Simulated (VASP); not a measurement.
Input of a VASP 6.6.1 run:

File INCAR:

```
SYSTEM = GeCl2
ALGO = Normal
DIPOL = 0.5 0.5 0.500
EDIFF = 1E-6
ENCUT = 520
GGA = PE
IDIPOL = 3
ISIF = 2
ISMEAR = 0
IVDW = 12
LASPH = .TRUE.
LCHARG = .FALSE.
LDIPOL = .TRUE.
LREAL = .FALSE.
LWAVE = .FALSE.
NBANDS = 21
NELM = 100
PREC = Accurate
SIGMA = 0.1
```

The input KPOINTS:

```
k-points
0
G
  9 9 1
  0 0 0
```

Contents of POSCAR:

```
GeCl2
1.0
    2.8837712000      0.0000000000      0.0000000000
   -1.4418856000      2.4974191179      0.0000000000
    0.0000000000      0.0000000000     32.0000000000
Ge Cl
1 2
Direct
    0.0000000000      0.0000000000      0.5000000000
    0.3333333333      0.6666666667      0.5423023007
    0.3333333333      0.6666666667      0.4576976993
```

Potentials or basis: VASP PAW PBE potentials, release 64 (Ge_d, Cl).

Launch:

```bash
$ cat potpaw_PBE.64/Ge_d/POTCAR potpaw_PBE.64/Cl/POTCAR > POTCAR
$ mpirun -np 1 vasp_std > vasp.out
```

(1) What does it give for the dispersion energy per atom?

(2) Estimate the band gap on the k mesh.

(3) Estimate the largest force.

Answers

(1) -0.284 eV.

(2) none (metal or under the smearing width).

(3) 10.098 eV/Å.

Cost: the PBE+D3(BJ) single point behind this (3 atoms in its input) needed 2.1 min on one MPI rank of Intel Xeon Platinum 8488C (Sapphire Rapids). The host was shared with other jobs.
